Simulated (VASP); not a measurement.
Computed with PBEsol GGA, VASP's PBE PAW potentials (set 64) (plane waves; VASP).

The input files of a VASP run:

### POSCAR
```
GaSe
1
    1.8472720000     1.0665230000     8.5210310000
   -1.8472720000     1.0665230000     8.5210310000
    0.0000000000    -2.1330470000     8.5210310000
Ga Se
2 2
Direct
  0.9503200000   0.9357920000   0.9724220000
  0.0535540000   0.0684520000   0.0181710000
  0.2441950000   0.2354290000   0.2468000000
  0.4179430000   0.4263400000   0.4286200000
```

**KPOINTS**
```
kpoints
0
G
6 6 6
```

### INCAR
```
ALGO=Normal
EDIFF=1E-6
ENCUT=300
GGA=PS
ISIF=2
ISMEAR=0
LASPH=T
LCHARG=F
LMAXMIX=4
LREAL=F
LWAVE=F
NELM=100
PREC=Accurate
SIGMA=0.01
SYSTEM=GaSe
```

POTCAR, in this order: Ga_d Se (PBE.64 set). Program: vasp_std.

At this cut-off the stress carries a Pulay error, which pulls relaxed volumes low.

Task: Estimate the energy per atom (σ→0), pressure.

Result: 
```
Item                           Result
---------------------  --------------
energy per atom (σ→0)  -4.123 eV/atom
pressure                     3.44 GPa
```

**OSZICAR**
```
...
DAV:   8    -0.164897753397E+02   -0.17344E-02   -0.43538E-02  6195   0.272E+00    0.353E-01
DAV:   9    -0.164902450978E+02   -0.46976E-03   -0.33551E-03  6104   0.621E-01    0.755E-02
DAV:  10    -0.164902940272E+02   -0.48929E-04   -0.93254E-04  7086   0.207E-01    0.314E-02
DAV:  11    -0.164903844539E+02   -0.90427E-04   -0.19489E-04  6090   0.115E-01    0.180E-02
DAV:  12    -0.164903997004E+02   -0.15247E-04   -0.20712E-05  6378   0.960E-02    0.136E-02
DAV:  13    -0.164904055536E+02   -0.58532E-05   -0.87994E-06  5189   0.753E-02    0.344E-03
DAV:  14    -0.164904061049E+02   -0.55130E-06   -0.14350E-06  4890   0.275E-02
   1 F= -.16490406E+02 E0= -.16490406E+02  d E =-.584677E-12
```

The structure comes from a computed database's GaSe entry; how it stands against other phases isn't given here. The cell was scaled from the database's and not relaxed at this level, and atoms are displaced at random from their ideal sites, so the pressure belongs to this strained cell, not to GaSe at rest.
